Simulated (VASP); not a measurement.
# GeF2 (R-3m) in VASP: notebook, part 2 of 2

VASP 6.6.1.

## Step 4: Relaxation of shape and atoms at fixed volume, PBE (15.03 Å³/atom)

This run uses another cell than the first one, of 15.03 Å³/atom.

INCAR

```
PREC     = Accurate       # precision mode
ENCUT    = 600            # plane-wave cutoff, eV
EDIFF    = 1E-7           # SCF threshold, eV
ISMEAR   = 0              # smearing method
SIGMA    = 0.02           # smearing width, eV
LREAL    = F              # projectors in reciprocal space
LASPH    = T              # aspherical terms in the spheres
NELM     = 120            # most SCF steps
ALGO     = Normal         # electronic algorithm
ISIF     = 4              # what is computed and relaxed
LWAVE    = F              # write WAVECAR
LCHARG   = F              # write CHGCAR
GGA      = PE             # functional
IBRION   = 2              # ionic algorithm
NSW      = 50             # ionic steps
EDIFFG   = -0.01          # ionic threshold
GGA_COMPAT= F            
NELMIN   = 4
```

KPOINTS

```
Automatic mesh
0
Gamma
  6 6 6
```

POSCAR

```
GeF2
1.0
    1.9966798662      1.1527836582      3.2640366128
   -1.9966798662      1.1527836582      3.2640366128
    0.0000000000     -2.3055673165      3.2640366128
Ge F
1 2
Direct
    0.5000000000      0.5000000000      0.5000000000
    0.2500346289      0.2500346289      0.2500346289
    0.7499653711      0.7499653711      0.7499653711
```

Potentials or basis: VASP PAW PBE potentials, release 64 (Ge_d, F).

Command:

```sh
> cat potpaw_PBE.64/Ge_d/POTCAR potpaw_PBE.64/F/POTCAR > POTCAR
> mpirun -np 1 vasp_std > vasp.out
```

OUTCAR:

```text
PREC = Accurate
   ENCUT = 600
   EDIFF = 1E-7
   ISMEAR = 0
   LREAL = F
   LASPH = T
   NELM = 120
   ISIF = 4
   GGA = PE
   IBRION = 2
   NSW = 50
   EDIFFG = -0.01
   NELMIN = 4

 ion  position               nearest neighbor table
   1  0.500  0.500  0.500-
   2  0.250  0.250  0.250-
   3  0.750  0.750  0.750-

  LATTYP: Found a trigonal (rhomboedric) cell.
 ALAT       =     3.9961951479
[... 699 lines left out ...]

  FORCE on cell =-STRESS in cart. coord.  units (eV):
  Direction    XX          YY          ZZ          XY          YZ          ZX
  --------------------------------------------------------------------------------------
  -------------------------------------------------------------------------------------
  Total       -1.2697104     -1.2697104     -1.2748068      0.0000000      0.0000000     -0.0000000
  in kB      -45.1286899    -45.1286899    -45.3098313      0.0000000      0.0000000     -0.0000000
  external PRESSURE =     -45.1890704 kB  Pullay stress =       0.0000000 kB

 VOLUME and BASIS-vectors are now :
 -----------------------------------------------------------------------------
  energy-cutoff  :      600.00
  volume of cell :       45.08
      direct lattice vectors                 reciprocal lattice vectors
     1.996679866  1.152783658  3.264036613     0.250415707  0.144577576  0.102123037
    -1.996679866  1.152783658  3.264036613    -0.250415707  0.144577576  0.102123037
     0.000000000 -2.305567316  3.264036613     0.000000000 -0.289155151  0.102123037

 POSITION                                       TOTAL-FORCE (eV/Angst)
 -----------------------------------------------------------------------------------
      0.00000     -0.00000      4.89605         0.000000     -0.000000     -0.000000
      0.00000     -0.00000      2.44837         0.000000      0.000000     -0.001365
      0.00000     -0.00000      7.34374         0.000000     -0.000000      0.001365
 -----------------------------------------------------------------------------------
    total drift:                                0.000000      0.000000      0.000000

  FREE ENERGIE OF THE ION-ELECTRON SYSTEM (eV)
  ---------------------------------------------------
  free  energy   TOTEN  =       -13.8668575683 eV

  energy  without entropy=      -13.8668575683  energy(sigma->0) =      -13.86685757

 reached required accuracy - stopping structural energy minimisation
```

OSZICAR:

```text
N       E                     dE             d eps       ncg     rms          rms(c)
DAV:   1     0.300832035008E+03    0.30083E+03   -0.16469E+04  1272   0.381E+03
DAV:   2     0.187214614233E+02   -0.28211E+03   -0.27176E+03  1372   0.724E+02
DAV:   3    -0.145298130001E+02   -0.33251E+02   -0.32916E+02  1256   0.178E+02
DAV:   4    -0.156831945520E+02   -0.11534E+01   -0.11520E+01  1222   0.351E+01
DAV:   5    -0.157051535322E+02   -0.21959E-01   -0.21958E-01  1214   0.540E+00    0.776E+00
DAV:   6    -0.139034260519E+02    0.18017E+01   -0.99355E+00  1594   0.331E+01    0.281E+00
DAV:   7    -0.138771890719E+02    0.26237E-01   -0.44514E-01  1176   0.463E+00    0.144E+00
DAV:   8    -0.138670667246E+02    0.10122E-01   -0.99988E-02  1174   0.372E+00    0.371E-01
DAV:   9    -0.138661129509E+02    0.95377E-03   -0.15093E-02  1288   0.103E+00    0.110E-01
DAV:  10    -0.138668952745E+02   -0.78232E-03   -0.14318E-03  1154   0.560E-01    0.397E-02
DAV:  11    -0.138668530480E+02    0.42226E-04   -0.16828E-04  1214   0.189E-01    0.821E-03
DAV:  12    -0.138668575504E+02   -0.45023E-05   -0.20361E-05  1158   0.642E-02    0.433E-03
DAV:  13    -0.138668574910E+02    0.59366E-07   -0.26454E-06  1202   0.328E-02    0.117E-03
DAV:  14    -0.138668575683E+02   -0.77321E-07   -0.59605E-07  1252   0.120E-02
   1 F= -.13866858E+02 E0= -.13866858E+02  d E =-.138669E+02
```

CONTCAR:

```text
GeF2
   1.00000000000000
     1.9966798662000000    1.1527836581999999    3.2640366128000000
    -1.9966798662000000    1.1527836581999999    3.2640366128000000
     0.0000000000000000   -2.3055673164999999    3.2640366128000000
  Ge              F
     1     2
Direct
     0.5000000000000000    0.5000000000000000    0.5000000000000000
     0.2500346289000035    0.2500346289000035    0.2500346289000035
     0.7499653710999965    0.7499653710999965    0.7499653710999965

  0.00000000E+00  0.00000000E+00  0.00000000E+00
  0.00000000E+00  0.00000000E+00  0.00000000E+00
  0.00000000E+00  0.00000000E+00  0.00000000E+00
```

Wall time 20 s (1 thread of Intel Xeon 8481C, shared host); peak memory 0.19 GiB.

What came out:

```yaml
Free_energy: -13.8669 eV
Pressure_after_relaxing: -4.5 GPa
Band_gap_on_the_k_mesh: 3.79 eV (least direct gap 4.11 eV)
```

Final structure:
```
Ge F
1.0
     1.99668    1.15278    3.26404
    -1.99668    1.15278    3.26404
     0.00000   -2.30557    3.26404
Ge F
1 2
Direct
  0.50000 0.50000 0.50000
  0.25003 0.25003 0.25003
  0.74997 0.74997 0.74997
```

A k mesh can miss the band edges.

## Step 5: Summary

```tsv
cell	gap on the mesh (eV)	pressure (GPa)
relaxed from a = 4.046 Å, angles 60.0°, 3 atoms	3.77	-6.7
relaxed from a = 3.839 Å, angles 60.0°, 3 atoms	3.80	5.7
relaxed from a = 3.996 Å, angles 60.0°, 3 atoms	3.79	-4.5
```

Alike in all rows: task relaxation of shape and atoms at fixed volume; level PBE; potentials or basis VASP PAW PBE potentials, release 64 (Ge_d, F); no spin polarisation; k mesh 6 × 6 × 6; cutoff (eV) 600; smearing gaussian 0.02 eV.

Absolute energies hang on the potentials; compare differences alone.
